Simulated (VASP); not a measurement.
All values below come from LDA (Ceperley-Alder, Perdew-Zunger), VASP's LDA PAW potentials (set 64) (plane waves; VASP).

The input files of a VASP run:

INCAR:
```
NELM = 100   # most electronic steps
ISIF = 2   # forces and stress, cell fixed
SIGMA = 0.272   # width (eV)
ISMEAR = 0
PREC = Accurate
SYSTEM = CaB6
LASPH = .TRUE.
ENCUT = 400
EDIFF = 1E-6
LWAVE = .FALSE.
LCHARG = .FALSE.
ALGO = Normal
LREAL = .FALSE.
```

### POSCAR
```
CaB6
1
    4.1384400000     0.0000000000     0.0000000000
    0.0000000000     4.1384400000     0.0000000000
    0.0000000000     0.0000000000     4.1384400000
Ca B
1 6
Direct
  0.0249030000  -0.0049840000   0.0070660000
  0.1905970000   0.4943170000   0.5107740000
  0.7892830000   0.5021280000   0.4834030000
  0.5074380000   0.2152440000   0.4924240000
  0.5006960000   0.7977330000   0.4961280000
  0.4789740000   0.5090160000   0.2061300000
  0.5081100000   0.4865470000   0.8040750000
```

**KPOINTS**
```
Automatic mesh
0
G
 6 6 6
0 0 0
```

POTCAR, in this order: Ca_sv B (LDA.64 set). Program: vasp_std.

The resulting files:

File OSZICAR:
```
       N       E                     dE             d eps       ncg     rms          rms(c)
DAV:   1     0.128170669886E+03    0.12817E+03   -0.11582E+04  4032   0.119E+03
DAV:   2    -0.496044107609E+02   -0.17778E+03   -0.17327E+03  5374   0.301E+02
DAV:   3    -0.553677366167E+02   -0.57633E+01   -0.56916E+01  6558   0.545E+01
DAV:   4    -0.554920401943E+02   -0.12430E+00   -0.12418E+00  5912   0.617E+00
DAV:   5    -0.554941089430E+02   -0.20687E-02   -0.20682E-02  6058   0.705E-01    0.100E+01
DAV:   6    -0.503833585652E+02    0.51108E+01   -0.90942E+00  5350   0.166E+01    0.483E+00
DAV:   7    -0.495466707588E+02    0.83669E+00   -0.56853E+00  5558   0.113E+01    0.134E+00
DAV:   8    -0.495533783168E+02   -0.67076E-02   -0.86334E-01  5790   0.573E+00    0.747E-01
DAV:   9    -0.495304023036E+02    0.22976E-01   -0.10625E-01  5578   0.169E+00    0.149E-01
DAV:  10    -0.495309659941E+02   -0.56369E-03   -0.14167E-02  6794   0.600E-01    0.113E-01
DAV:  11    -0.495308962055E+02    0.69789E-04   -0.97860E-04  5680   0.206E-01    0.489E-02
DAV:  12    -0.495309014771E+02   -0.52716E-05   -0.55823E-05  5774   0.575E-02    0.167E-02
DAV:  13    -0.495308959049E+02    0.55722E-05   -0.26400E-05  5932   0.312E-02    0.217E-03
DAV:  14    -0.495308960037E+02   -0.98783E-07   -0.21200E-06  5432   0.949E-03
   1 F= -.49530896E+02 E0= -.49526307E+02  d E =-.917709E-02
```

File OUTCAR:
```
------------------------ aborting loop because EDIFF is reached ----------------------------------------
  FORCE on cell =-STRESS in cart. coord.  units (eV):
  Direction    XX          YY          ZZ          XY          YZ          ZX
  --------------------------------------------------------------------------------------
  Total       -2.1753896     -1.2673309     -2.2591578      0.1401831      0.8307171      0.0355915
  in kB      -49.1742388    -28.6477575    -51.0678008      3.1688105     18.7781912      0.8045381
  external PRESSURE =     -42.9632657 kB  Pullay stress =       0.0000000 kB
  volume of cell :       70.88
      direct lattice vectors                 reciprocal lattice vectors
     4.138440000  0.000000000  0.000000000     0.241636945  0.000000000  0.000000000
     0.000000000  4.138440000  0.000000000     0.000000000  0.241636945  0.000000000
     0.000000000  0.000000000  4.138440000     0.000000000  0.000000000  0.241636945
 POSITION                                       TOTAL-FORCE (eV/Angst)
 -----------------------------------------------------------------------------------
      0.10306      4.11781      0.02924        -0.098658      0.009354     -0.050428
      0.78877      2.04570      2.11381         0.893509      0.496705     -0.459389
      3.26640      2.07803      2.00053         0.628566      0.216763      1.064446
      2.10000      0.89077      2.03787        -0.852207     -2.145055      0.375182
      2.07210      3.30137      2.05320        -0.284564      0.810747      0.508529
      1.98221      2.10653      0.85306         0.681381     -0.503647     -0.670164
      2.10278      2.01355      3.32762        -0.968027      1.115132     -0.768177
 -----------------------------------------------------------------------------------
    total drift:                               -0.000075      0.000003      0.000084
  FREE ENERGIE OF THE ION-ELECTRON SYSTEM (eV)
  ---------------------------------------------------
  free  energy   TOTEN  =       -49.5308960037 eV

  energy  without entropy=      -49.5217189107  energy(sigma->0) =      -49.52630746
```
(Selected blocks of OUTCAR.)

At this cut-off the stress carries a Pulay error, which pulls relaxed volumes low.

The structure comes from a computed database's cubic CaB6 entry, with the atoms displaced from their ideal sites, hence the large forces and the shear stress; how the phase stands against other phases isn't given here. The cell was not relaxed at this level. The run is one of a series of settings (GGA removed, POTCAR Ca_sv B (LDA.64 set) against the base run), some of them coarse on purpose.
